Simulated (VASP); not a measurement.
Output of a VASP run:

File OSZICAR:
```
       N       E                     dE             d eps       ncg     rms          rms(c)
DAV:   1     0.366758511505E+03    0.36676E+03   -0.17132E+04   520   0.141E+03
DAV:   2     0.295798330696E+02   -0.33718E+03   -0.33019E+03   630   0.323E+02
DAV:   3    -0.167558658580E+02   -0.46336E+02   -0.46162E+02   634   0.132E+02
DAV:   4    -0.182494635101E+02   -0.14936E+01   -0.14910E+01   646   0.288E+01
DAV:   5    -0.182831649043E+02   -0.33701E-01   -0.33678E-01   678   0.416E+00    0.619E+00
DAV:   6    -0.179543908112E+02    0.32877E+00   -0.67673E-01   724   0.469E+00    0.371E+00
DAV:   7    -0.179157640980E+02    0.38627E-01   -0.29717E-01   724   0.256E+00    0.966E-01
DAV:   8    -0.179128790268E+02    0.28851E-02   -0.40250E-02   668   0.140E+00    0.146E-01
DAV:   9    -0.179125528675E+02    0.32616E-03   -0.39308E-03   722   0.439E-01    0.610E-02
DAV:  10    -0.179125225384E+02    0.30329E-04   -0.30686E-04   718   0.114E-01    0.318E-02
DAV:  11    -0.179125218599E+02    0.67849E-06   -0.66076E-05   710   0.497E-02    0.127E-02
DAV:  12    -0.179125214154E+02    0.44456E-06   -0.53682E-06   596   0.136E-02
   1 F= -.17912521E+02 E0= -.17912645E+02  d E =-.179125E+02
       N       E                     dE             d eps       ncg     rms          rms(c)
DAV:   1    -0.179348383672E+02   -0.22317E-01   -0.45446E-01   716   0.629E+00    0.784E-01
DAV:   2    -0.179174183035E+02    0.17420E-01   -0.33395E-02   686   0.164E+00    0.306E-01
DAV:   3    -0.179139108612E+02    0.35074E-02   -0.12161E-02   690   0.932E-01    0.105E-01
DAV:   4    -0.179137780220E+02    0.13284E-03   -0.27072E-04   670   0.125E-01    0.780E-02
DAV:   5    -0.179137082084E+02    0.69814E-04   -0.84202E-05   728   0.784E-02    0.198E-02
DAV:   6    -0.179137055806E+02    0.26278E-05   -0.11970E-05   582   0.342E-02    0.250E-03
DAV:   7    -0.179137054971E+02    0.83460E-07   -0.37075E-07   372   0.536E-03
   2 F= -.17913705E+02 E0= -.17913829E+02  d E =-.118408E-02
```

OUTCAR:
```
------------------------ aborting loop because EDIFF is reached ----------------------------------------
  FORCE on cell =-STRESS in cart. coord.  units (eV):
  Direction    XX          YY          ZZ          XY          YZ          ZX
  --------------------------------------------------------------------------------------
  Total       -0.0322149     -0.0322149     -0.0322149     -0.0000000     -0.0000000      0.0000000
  in kB       -0.2850329     -0.2850329     -0.2850329     -0.0000000     -0.0000000      0.0000000
  external PRESSURE =      -0.2850329 kB  Pullay stress =       0.0000000 kB
  volume of cell :      181.08
      direct lattice vectors                 reciprocal lattice vectors
     5.657496454  0.000000000  0.000000000     0.176756629 -0.000000000  0.000000000
     0.000000000  5.657496454  0.000000000    -0.000000000  0.176756629  0.000000000
    -0.000000000 -0.000000000  5.657496454    -0.000000000 -0.000000000  0.176756629
  FREE ENERGIE OF THE ION-ELECTRON SYSTEM (eV)
  ---------------------------------------------------
  free  energy   TOTEN  =       -17.9137054971 eV

  energy  without entropy=      -17.9140765631  energy(sigma->0) =      -17.91382919

 reached required accuracy - stopping structural energy minimisation
```
(Selected blocks of OUTCAR.)

**POSCAR**
```
CsSnBr3
1
    5.6726998476     0.0000000000     0.0000000000
    0.0000000000     5.6726998476     0.0000000000
    0.0000000000    -0.0000000000     5.6726998476
Cs Sn Br
1 1 3
Direct
  0.0000000000   0.0000000000   0.0000000000
  0.5000000000   0.5000000000   0.5000000000
  0.5000000000   0.0000000000   0.5000000000
  0.0000000000   0.5000000000   0.5000000000
  0.5000000000   0.5000000000   0.0000000000
```

Problem. Write an INCAR and KPOINTS that could have produced this output.

Solution. Several could match; the one computed here: the input of the run itself, LDA (Ceperley-Alder, Perdew-Zunger), plane waves, VASP's LDA PAW potentials (set 64).

INCAR:
```
SYSTEM = CsSnBr3
PREC = Accurate
ENCUT = 400
EDIFF = 1E-6
NELM = 100
ALGO = Normal
LREAL = .FALSE.
LASPH = .TRUE.
ISMEAR = 1
SIGMA = 0.1
LMAXMIX = 4
LWAVE = .FALSE.
LCHARG = .FALSE.
IBRION = 2
ISIF = 3
NSW = 60
EDIFFG = -0.02
```

**KPOINTS**
```
Automatic mesh
0
Gamma
5 5 5
0 0 0
```

POTCAR, in this order: Cs_sv Sn_d Br (LDA.64 set). Program: vasp_std.

The structure comes from a computed database's CsSnBr3 entry (Pm-3m); how it stands against other phases isn't given here. This run relaxes it. Symmetry was kept, so distortions that lower it aren't found. The start is the result of an earlier pass.
